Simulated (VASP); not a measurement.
Energy against volume of Ag2O (cuprite). Method: vdW-DF-cx, VASP's PBE PAW potentials (set 64) (plane waves; VASP). Numerical set-up: 520 eV cut-off, 7×7×7 Γ-centred mesh, first-order Methfessel-Paxton smearing of 0.10 eV, potentials Ag O.

| V (Å³/atom) | E (eV/atom) |
|---|---|
| 16.490 | -1.04296 |
| 17.016 | -1.05793 |
| 17.542 | -1.06278 |
| 18.069 | -1.05923 |

Task: Fit these four points and predict the energy of the run at 18.595 Å³/atom.

Result: A cubic in V^(−2/3), the third-order Birch-Murnaghan form, passes through the four points with V0 = 17.57 Å³/atom and B0 = 84 GPa, and gives -1.0487 eV/atom there. The run gave -1.0487 eV/atom, +0.0 meV/atom from the fit; all five points give B0 = 84 GPa.

The compound is Ag2O in the cuprite structure. It was relaxed first.
